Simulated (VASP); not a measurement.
Level of theory: PBE GGA, VASP's PBE PAW potentials (set 64) (plane waves; VASP 6.6.1).

A VASP calculation is set up with these files.

INCAR:
```
LWAVE=.False.
ALGO=Normal   # blocked Davidson
LMAXMIX=4   # l cut-off of mixed one-centre charges
LASPH=.True.
ISMEAR=1   # Methfessel-Paxton
LREAL=.False.   # projection in real space or not
PREC=Accurate
ISIF=2   # forces and stress, cell fixed
GGA=PE   # PBE
SYSTEM=Ru
NELM=100   # most electronic steps
LCHARG=.False.
EDIFF=1E-7
ENCUT=480   # plane-wave cut-off (eV)
SIGMA=0.1
```

File KPOINTS:
```
Automatic mesh
0
Gamma
14 14 8
0 0 0
```

File POSCAR:
```
Ru
1
    1.3595950304    -2.3548878277     0.0000000000
    1.3595950304     2.3548878277     0.0000000000
    0.0000000000     0.0000000000     4.2855853732
Ru
2
Direct
  0.3333330000   0.6666670000   0.2675005264
  0.6666670000   0.3333330000   0.7500000000
```

POTCAR, in this order: Ru_pv (PBE.64 set). Program: vasp_std.

The run wrote:

### OUTCAR
```
 ion  position               nearest neighbor table
   1  0.333  0.667  0.268-   2 2.60   2 2.60   2 2.60   2 2.72   2 2.72   2 2.72
   2  0.667  0.333  0.750-   1 2.60   1 2.60   1 2.60   1 2.72   1 2.72   1 2.72
  LATTYP: Found a hexagonal cell.
 ALAT       =     2.7191901971
 C/A-ratio  =     1.5760520827
 Subroutine PRICEL returns:
 Original cell was already a primitive cell.
 Subroutine GETGRP returns: Found 12 space group operations
The static configuration has the point symmetry C_3v.
 The point group associated with its full space group is D_3d.
The dynamic configuration has the point symmetry C_3v.
 Subroutine INISYM returns: Found 12 space group operations
 Subroutine IBZKPT returns following result:
 Found    168 irreducible k-points:

 Following reciprocal coordinates:
            Coordinates               Weight
  0.000000  0.000000  0.000000      1.000000
  0.071429 -0.000000  0.000000      6.000000
  0.142857 -0.000000  0.000000      6.000000
  0.214286 -0.000000  0.000000      6.000000
  0.285714  0.000000  0.000000      6.000000
  0.357143 -0.000000  0.000000      6.000000
  0.428571 -0.000000  0.000000      6.000000
  0.500000 -0.000000  0.000000      3.000000
  0.071429  0.071429  0.000000      6.000000
  0.142857  0.071429  0.000000     12.000000
  0.214286  0.071429  0.000000     12.000000
  0.285714  0.071429  0.000000     12.000000
  0.357143  0.071429  0.000000     12.000000
  0.428571  0.071429  0.000000     12.000000
  0.142857  0.142857  0.000000      6.000000
  0.214286  0.142857  0.000000     12.000000
  0.285714  0.142857  0.000000     12.000000
  0.357143  0.142857  0.000000     12.000000
  0.428571  0.142857  0.000000      6.000000
  0.214286  0.214286  0.000000      6.000000
  0.285714  0.214286  0.000000     12.000000
  0.357143  0.214286  0.000000     12.000000
  0.285714  0.285714  0.000000      6.000000
  0.357143  0.285714  0.000000      6.000000
  0.000000  0.000000  0.125000      2.000000
  0.071429 -0.000000  0.125000      6.000000
 -0.000000  0.071429  0.125000      6.000000
  0.142857 -0.000000  0.125000      6.000000
 -0.000000  0.142857  0.125000      6.000000
  0.214286 -0.000000  0.125000      6.000000
 -0.000000  0.214286  0.125000      6.000000
  0.285714  0.000000  0.125000      6.000000
  0.000000  0.285714  0.125000      6.000000
  0.357143 -0.000000  0.125000      6.000000
 -0.000000  0.357143  0.125000      6.000000
  0.428571 -0.000000  0.125000      6.000000
 -0.000000  0.428571  0.125000      6.000000
  0.500000 -0.000000  0.125000      6.000000
  0.071429  0.071429  0.125000     12.000000
  0.142857  0.071429  0.125000     12.000000
   k-points           NKPTS =    168   k-points in BZ     NKDIM =    168   number of bands    NBANDS=     18
   number of dos      NEDOS =    301   number of ions     NIONS =      2
   total plane-waves  NPLWV =  12800
   dimension x,y,z NGX =    20 NGY =   20 NGZ =   32
   dimension x,y,z NGXF=    40 NGYF=   40 NGZF=   64
   ions per type =               2
   PREC   = accura    normal or accurate (medium, high low for compatibility)
   ISTART =      0    job   : 0-new  1-cont  2-samecut
   ICHARG =      2    charge: 1-file 2-atom 10-const
   ISPIN  =      1    spin polarized calculation?
   LNONCOLLINEAR =      F non collinear calculations
   LSORBIT =      F    spin-orbit coupling
   INIWAV =      1    electr: 0-lowe 1-rand  2-diag
   ENCUT  =  480.0 eV  35.28 Ry    5.94 a.u.   4.86  4.86  7.66*2*pi/ulx,y,z
   NELM   =    100;   NELMIN=  2; NELMDL= -5     # of ELM steps
   EDIFF  = 0.1E-06   stopping-criterion for ELM
   LREAL  =      F    real-space projection
...
```

OSZICAR:
```
       N       E                     dE             d eps       ncg     rms          rms(c)
DAV:   1     0.274871053620E+03    0.27487E+03   -0.17373E+04  6064   0.163E+03
DAV:   2    -0.134191943428E+02   -0.28829E+03   -0.28279E+03  6400   0.481E+02
DAV:   3    -0.197119248275E+02   -0.62927E+01   -0.61270E+01  6268   0.766E+01
DAV:   4    -0.197786170253E+02   -0.66692E-01   -0.66393E-01  7398   0.689E+00
DAV:   5    -0.197797266190E+02   -0.11096E-02   -0.11095E-02  6484   0.802E-01    0.174E+01
DAV:   6    -0.185204842586E+02    0.12592E+01   -0.34037E+00  6092   0.193E+01    0.457E+00
DAV:   7    -0.184354826980E+02    0.85002E-01   -0.26884E-01  6186   0.491E+00    0.109E+00
DAV:   8    -0.184273184290E+02    0.81643E-02   -0.71345E-03  6204   0.101E+00    0.202E-01
DAV:   9    -0.184272823116E+02    0.36117E-04   -0.55383E-04  7804   0.251E-01    0.470E-02
DAV:  10    -0.184273000286E+02   -0.17717E-04   -0.13855E-05  6794   0.379E-02    0.145E-02
DAV:  11    -0.184272988192E+02    0.12094E-05   -0.15026E-06  6700   0.130E-02    0.175E-03
DAV:  12    -0.184272985887E+02    0.23049E-06   -0.12316E-07  4058   0.312E-03    0.848E-04
DAV:  13    -0.184272986015E+02   -0.12856E-07   -0.93128E-09  3082   0.929E-04
   1 F= -.18427299E+02 E0= -.18426786E+02  d E =-.153813E-02
```

### OUTCAR
```
------------------------ aborting loop because EDIFF is reached ----------------------------------------
  FORCE on cell =-STRESS in cart. coord.  units (eV):
  Direction    XX          YY          ZZ          XY          YZ          ZX
  --------------------------------------------------------------------------------------
  Total        0.2343068      0.2343068      0.5899444      0.0000000     -0.0000000      0.0000000
  in kB       13.6796683     13.6796701     34.4430588      0.0000000     -0.0000000      0.0000000
  external PRESSURE =      20.6007991 kB  Pullay stress =       0.0000000 kB
  volume of cell :       27.44
      direct lattice vectors                 reciprocal lattice vectors
     1.359595030 -2.354887828  0.000000000     0.367756566 -0.212324338  0.000000000
     1.359595030  2.354887828  0.000000000     0.367756566  0.212324338  0.000000000
     0.000000000  0.000000000  4.285585373     0.000000000  0.000000000  0.233340352
 POSITION                                       TOTAL-FORCE (eV/Angst)
 -----------------------------------------------------------------------------------
      1.35960      0.78496      1.14640         0.000000      0.000000     -0.947661
      1.35960     -0.78496      3.21419        -0.000000     -0.000000      0.947661
 -----------------------------------------------------------------------------------
    total drift:                                0.000000     -0.000010     -0.000027
  FREE ENERGIE OF THE ION-ELECTRON SYSTEM (eV)
  ---------------------------------------------------
  free  energy   TOTEN  =       -18.4272986015 eV

  energy  without entropy=      -18.4257604716  energy(sigma->0) =      -18.42678589
```
(Selected blocks of OUTCAR.)

OUTCAR:
```
 val. band max:       12.6404659579   @ k =   0.4286   0.0714   0.2500

 cond. band min:      12.6575409520   @ k =  -0.0714   0.5000   0.2500


 Fermi energy:        12.6464842429

 k-point     1 :       0.0000    0.0000    0.0000
  band No.  band energies     occupation
      1     -30.9792      2.00000
      2     -30.0718      2.00000
      3     -30.0718      2.00000
      4     -29.8967      2.00000
      5     -29.8967      2.00000
      6     -29.8491      2.00000
      7       4.7263      2.00000
      8       6.5075      2.00000
      9      10.0661      2.00000
     10      10.0661      2.00000
     11      10.3096      2.00000
     12      10.6703      2.00000
     13      10.6703      2.00000
     14      11.3294      2.00000
     15      11.3294      2.00000
     16      13.8316     -0.00000
     17      13.8317     -0.00000
     18      14.0164     -0.00000

 k-point     2 :       0.0714   -0.0000    0.0000
  band No.  band energies     occupation
      1     -30.9626      2.00000
      2     -30.1081      2.00000
      3     -30.0840      2.00000
      4     -29.9333      2.00000
      5     -29.9014      2.00000
      6     -29.8561      2.00000
      7       4.9130      2.00000
      8       6.6483      2.00000
      9       9.7420      2.00000
     10      10.2156      2.00000
     11      10.5550      2.00000
     12      10.6157      2.00000
     13      10.7607      2.00000
     14      11.1562      2.00000
     15      11.2644      2.00000
     16      12.5562      2.02388
     17      13.9031     -0.00000
     18      15.5498      0.00000

 k-point     3 :       0.1429   -0.0000    0.0000
  band No.  band energies     occupation
      1     -30.9143      2.00000
      2     -30.2087      2.00000
      3     -30.1170      2.00000
      4     -30.0342      2.00000
      5     -29.9151      2.00000
      6     -29.8784      2.00000
      7       5.4386      2.00000
      8       7.0059      2.00000
      9       9.2925      2.00000
...
```

The compound is Ru in the hcp structure. This cell was strained or had an atom moved on purpose.
